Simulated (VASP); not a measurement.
Energy against volume of Mg2Ge (antifluorite). All values below come from PW91 GGA, VASP's PBE PAW potentials (set 64) (plane waves; VASP). Run with 520 eV cut-off, 6×6×6 Γ-centred mesh, Gaussian smearing of 0.050 eV, potentials Mg Ge_d.

```tsv
V (Å³/atom)	E (eV/atom)
21.272	-2.79302
21.930	-2.79645
22.588	-2.79357
23.246	-2.78529
```

Problem. Fit these four points and predict the energy of the run at 20.614 Å³/atom.

Solution. A cubic in V^(−2/3), the third-order Birch-Murnaghan form, passes through the four points with V0 = 21.94 Å³/atom and B0 = 51 GPa, and gives -2.7822 eV/atom there. The run gave -2.7822 eV/atom, -0.0 meV/atom from the fit; all five points give B0 = 51 GPa.

The compound is Mg2Ge in the antifluorite structure. It was relaxed first.
